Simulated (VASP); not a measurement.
Consider the following.

```
CELL_PARAMETERS angstrom
      1.82560    -3.16204     0.00000
      1.82560     3.16204     0.00000
      0.00000     0.00000     5.50077
ATOMIC_POSITIONS crystal
  Mn 0.00000 0.00000 0.50000
  Mn 0.00000 0.00000 0.00000
  As 0.33333 0.66667 0.25000
  As 0.66667 0.33333 0.75000
```
Starting moments (μB, in the order of the record's atoms Mn Mn As As): 2.9 2.9 -0.1 -0.1.

Method: PBE GGA, VASP's PBE PAW potentials (set 64) (plane waves; VASP 6.6.1). Numerical set-up: 520 eV cut-off, 11×11×6 Γ-centred mesh, tetrahedra with Blöchl corrections, potentials Mn_pv As.

The cores are frozen, which limits the accuracy of field gradients.

### Question
Give the principal components of the electric field gradient (V/Å²) and the asymmetry η at each nucleus.

### Answer

```
atom   Vxx   Vyy    Vzz     η
----  ----  ----  -----  ----
Mn1   23.0  23.0  -46.1  0.00
Mn2   23.0  23.0  -46.1  0.00
As3   -8.6  -8.6   17.1  0.00
As4   -8.6  -8.6   17.1  0.00
```

The compound is MnAs in the NiAs type structure. It was relaxed first, which changed the volume by -7 %.
